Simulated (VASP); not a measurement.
All values below come from PBEsol GGA, VASP's PBE PAW potentials (set 64) (plane waves; VASP 6.6.1).

A VASP calculation is set up with these files.

### INCAR
```
# general
SYSTEM   =  Mg2Ge
PREC     =  Accurate
ENCUT    =  520
LREAL    =  .FALSE.
LASPH    =  .TRUE.

# electronic loop
EDIFF    =  1E-7
NELM     =  100
ALGO     =  Normal
LMAXMIX  =  4

# smearing
ISMEAR   =  0
SIGMA    =  0.05

# functional
GGA      =  PS

# ions
ISIF     =  2

# output
LWAVE    =  .FALSE.
LCHARG   =  .FALSE.
```

KPOINTS:
```
Automatic mesh
0
Gamma
6 6 6
0 0 0
```

### POSCAR
```
Mg2Ge
4.5856580
  0.0000000000   0.7071068518   0.7071068518
  0.7071068518   0.0000000000   0.7071068518
  0.7071068518   0.7071068518   0.0000000000
Mg Ge
2 1
Cartesian
  0.3535534259   0.3535534259   0.3535534259
  1.0606602777   1.0606602777   1.0606602777
  0.0000000000   0.0000000000   0.0000000000
```

POTCAR, in this order: Mg Ge_d (PBE.64 set). Program: vasp_std.

What VASP printed:

**OUTCAR**
```
 ion  position               nearest neighbor table
   1  0.250  0.250  0.250-   3 2.81   3 2.81   3 2.81   3 2.81   2 3.24   2 3.24   2 3.24   2 3.24
                             2 3.24   2 3.24
   2  0.750  0.750  0.750-   3 2.81   3 2.81   3 2.81   3 2.81   1 3.24   1 3.24   1 3.24   1 3.24
                             1 3.24   1 3.24
   3  0.000  0.000  0.000-   1 2.81   2 2.81   2 2.81   2 2.81   2 2.81   1 2.81   1 2.81   1 2.81
  LATTYP: Found a face centered cubic cell.
 ALAT       =     6.4851003838
 Subroutine PRICEL returns:
 Original cell was already a primitive cell.
 Subroutine GETGRP returns: Found 48 space group operations
The static configuration has the point symmetry O_h .
The dynamic configuration has the point symmetry O_h .
 Subroutine INISYM returns: Found 48 space group operations
 Subroutine IBZKPT returns following result:
 Found     16 irreducible k-points:

 Following reciprocal coordinates:
            Coordinates               Weight
  0.000000  0.000000  0.000000      1.000000
  0.166667  0.000000  0.000000      8.000000
  0.333333  0.000000  0.000000      8.000000
  0.500000  0.000000  0.000000      4.000000
  0.166667  0.166667  0.000000      6.000000
  0.333333  0.166667  0.000000     24.000000
  0.500000  0.166667  0.000000     24.000000
 -0.333333  0.166667  0.000000     24.000000
 -0.166667  0.166667  0.000000     12.000000
  0.333333  0.333333  0.000000      6.000000
  0.500000  0.333333  0.000000     24.000000
 -0.333333  0.333333  0.000000     12.000000
  0.500000  0.500000  0.000000      3.000000
  0.500000  0.333333  0.166667     24.000000
 -0.333333  0.333333  0.166667     24.000000
 -0.333333  0.500000  0.166667     12.000000
   k-points           NKPTS =     16   k-points in BZ     NKDIM =     16   number of bands    NBANDS=     13
   number of dos      NEDOS =    301   number of ions     NIONS =      3
   total plane-waves  NPLWV =  46656
   dimension x,y,z NGX =    36 NGY =   36 NGZ =   36
   dimension x,y,z NGXF=    72 NGYF=   72 NGZF=   72
   ions per type =               2   1
   PREC   = accura    normal or accurate (medium, high low for compatibility)
   ISTART =      0    job   : 0-new  1-cont  2-samecut
   ICHARG =      2    charge: 1-file 2-atom 10-const
   ISPIN  =      1    spin polarized calculation?
   LNONCOLLINEAR =      F non collinear calculations
   LSORBIT =      F    spin-orbit coupling
   INIWAV =      1    electr: 0-lowe 1-rand  2-diag
   ENCUT  =  520.0 eV  38.22 Ry    6.18 a.u.   8.53  8.53  8.53*2*pi/ulx,y,z
   NELM   =    100;   NELMIN=  2; NELMDL= -5     # of ELM steps
   EDIFF  = 0.1E-06   stopping-criterion for ELM
   LREAL  =      F    real-space projection
   NLSPLINE    = F    spline interpolate recip. space projectors
   LMAXMIX     =    4 max onsite mixed and CHGCAR
   VOSKOWN=      0    Vosko Wilk Nusair interpolation
   EDIFFG = 0.1E-05   stopping-criterion for IOM
   NSW    =      0    number of steps for IOM
   NBLOCK =      1;   KBLOCK =      1    inner block; outer block
   IBRION =     -1    ionic relax: 0-MD 1-quasi-New 2-CG
   NFREE  =      0    steps in history (QN), initial steepest desc. (CG)
   ISIF   =      2    stress and relaxation
   ISYM   =      2    0-nonsym 1-usesym 2-fastsym
   TEIN   =    0.0    initial temperature
   TEBEG  =    0.0;   TEEND  =   0.0 temperature during run
   SMASS  =  -3.00    Nose mass-parameter (am)
   PSTRESS=    0.0 pullay stress
   NELECT =      18.0000    total number of electrons
   EFERMI =   0.00;   METHOD = LEGACY
   ISMEAR =     0;   SIGMA  =   0.05  broadening in eV -4-tet -1-fermi 0-gaus
   IALGO  =     38    algorithm
   LDIAG  =      T    sub-space diagonalisation (order eigenvalues)
   IMIX   =      4    mixing-type and parameters
     AMIX     =   0.40;   BMIX     =  1.00
     AMIX_MAG =   1.60;   BMIX_MAG =  1.00
     AMIN     =   0.10
...
```

OSZICAR:
```
       N       E                     dE             d eps       ncg     rms          rms(c)
DAV:   1     0.751844791683E+02    0.75184E+02   -0.91344E+03   431   0.218E+03
DAV:   2    -0.483394924345E+00   -0.75668E+02   -0.73488E+02   436   0.408E+02
DAV:   3    -0.944675960626E+01   -0.89634E+01   -0.88381E+01   516   0.965E+01
DAV:   4    -0.971774789343E+01   -0.27099E+00   -0.27090E+00   476   0.175E+01
DAV:   5    -0.972435120568E+01   -0.66033E-02   -0.66024E-02   540   0.292E+00    0.324E+00
DAV:   6    -0.927858065198E+01    0.44577E+00   -0.61413E-01   516   0.393E+00    0.165E+00
DAV:   7    -0.918605456358E+01    0.92526E-01   -0.30265E-01   496   0.392E+00    0.518E-01
DAV:   8    -0.918441192760E+01    0.16426E-02   -0.17635E-02   516   0.228E+00    0.111E-01
DAV:   9    -0.918407925168E+01    0.33268E-03   -0.17736E-03   516   0.789E-01    0.288E-02
DAV:  10    -0.918406627992E+01    0.12972E-04   -0.12033E-04   471   0.794E-02    0.844E-03
DAV:  11    -0.918407009176E+01   -0.38118E-05   -0.11643E-05   476   0.395E-02    0.508E-03
DAV:  12    -0.918406960160E+01    0.49017E-06   -0.31465E-06   501   0.212E-02    0.951E-04
DAV:  13    -0.918406952434E+01    0.77258E-07   -0.16447E-07   432   0.296E-03
   1 F= -.91840695E+01 E0= -.91839753E+01  d E =-.188415E-03
```

OUTCAR:
```
------------------------ aborting loop because EDIFF is reached ----------------------------------------
  FORCE on cell =-STRESS in cart. coord.  units (eV):
  Direction    XX          YY          ZZ          XY          YZ          ZX
  --------------------------------------------------------------------------------------
  Total       -1.2037793     -1.2037793     -1.2037793     -0.0000000     -0.0000000     -0.0000000
  in kB      -28.2857263    -28.2857263    -28.2857263     -0.0000000     -0.0000000     -0.0000000
  external PRESSURE =     -28.2857263 kB  Pullay stress =       0.0000000 kB
  volume of cell :       68.19
      direct lattice vectors                 reciprocal lattice vectors
     0.000000000  3.242550192  3.242550192    -0.154199618  0.154199618  0.154199618
     3.242550192  0.000000000  3.242550192     0.154199618 -0.154199618  0.154199618
     3.242550192  3.242550192  0.000000000     0.154199618  0.154199618 -0.154199618
  FREE ENERGIE OF THE ION-ELECTRON SYSTEM (eV)
  ---------------------------------------------------
  free  energy   TOTEN  =        -9.1840695243 eV

  energy  without entropy=       -9.1838811096  energy(sigma->0) =       -9.18397532
```
(Selected blocks of OUTCAR.)

File OUTCAR:
```
 val. band max:        3.1720491223   @ k =   0.0000   0.0000   0.0000

 cond. band min:       3.2914313856   @ k =   0.5000   0.5000   0.0000


 Fermi energy:         3.2317394894

 k-point     1 :       0.0000    0.0000    0.0000
  band No.  band energies     occupation
      1     -20.4777      2.00000
      2     -20.4777      2.00000
      3     -20.4777      2.00000
      4     -20.4614      2.00000
      5     -20.4614      2.00000
      6      -6.3833      2.00000
      7       3.1720      1.90867
      8       3.1720      1.90865
      9       3.1720      1.90865
     10       3.8970      0.00000
     11       5.8892      0.00000
     12       5.8892      0.00000
     13       5.8892      0.00000

 k-point     2 :       0.1667    0.0000    0.0000
  band No.  band energies     occupation
      1     -20.4776      2.00000
      2     -20.4775      2.00000
      3     -20.4775      2.00000
      4     -20.4614      2.00000
      5     -20.4614      2.00000
      6      -6.1681      2.00000
      7       1.2537      2.00000
      8       2.9257      2.00000
      9       2.9257      2.00000
     10       4.5639      0.00000
     11       6.2852      0.00000
     12       6.2852      0.00000
     13       6.7008      0.00000

 k-point     3 :       0.3333    0.0000    0.0000
  band No.  band energies     occupation
      1     -20.4776      2.00000
      2     -20.4770      2.00000
      3     -20.4770      2.00000
      4     -20.4613      2.00000
      5     -20.4613      2.00000
      6      -5.6194      2.00000
      7      -0.6735      2.00000
      8       2.5849      2.00000
      9       2.5849      2.00000
     10       4.1532      0.00000
     11       6.1206      0.00000
     12       6.1206      0.00000
     13       8.0643      0.00000

 k-point     4 :       0.5000    0.0000    0.0000
  band No.  band energies     occupation
      1     -20.4775      2.00000
      2     -20.4768      2.00000
      3     -20.4768      2.00000
...
```

The compound is Mg2Ge in the antifluorite structure. This cell is one point of a volume scan, at 1.06 of the reference volume.
